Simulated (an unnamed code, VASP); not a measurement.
Two plane-wave programs on WSeS

```
CELL_PARAMETERS angstrom
3.22151 0.00000 0.00000
-1.61076 2.78991 0.00000
0.00000 0.00000 24.02202
ATOMIC_POSITIONS crystal
W 0.00000 0.00000 0.25887
W 0.16667 0.66667 0.53466
S 0.33333 0.66667 0.32308
S 0.50000 0.33333 0.47044
Se 0.33333 0.66667 0.18733
Se 0.50000 0.33333 0.60619
```

Alike in both runs: task single point; functional PBE; dispersion D3(BJ); k mesh 9 × 9 × 1; occupations gaussian, width 0.05 eV; no spin polarisation.

|  | VASP | unnamed code |
| --- | --- | --- |
| version | VASP 6.6.1 | unnamed code |
| potentials or method | VASP PAW PBE potentials, release 64 (W_sv, S, Se) | scalar-relativistic, plane waves, PAW |
| plane-wave cutoff (eV) | 520 | 420 |
| valence electrons in the cell | 52 | 72 |

The unnamed code gave:

* gap on the k mesh at the Fermi level (eV): 1.54
* least direct gap on the mesh (eV): 1.80
* rms of the force components (eV/Å): 0.026

Question: What did VASP give for the same quantities?

Answer: gap on the k mesh at the Fermi level (eV): 1.55; least direct gap on the mesh (eV): 1.80; rms of the force components (eV/Å): 0.038.

The two sets of potentials don't hold the same shells in valence.

Caveats: spin-orbit coupling is left out, which moves the levels of the heavy elements.

Run times:

- unnamed code: 28 s of wall time on 1 thread of an Intel Xeon Platinum 8488C (Sapphire Rapids), started by `dft run input.yaml --threads 1 --pin off --max-ram 3072MiB --backend cpu --events-out ev --progress --plain --runs-dir out`.

Each run was timed once on a host shared with other jobs, which can slow it. A time includes anything else that the run computed. The unnamed code was a development build.
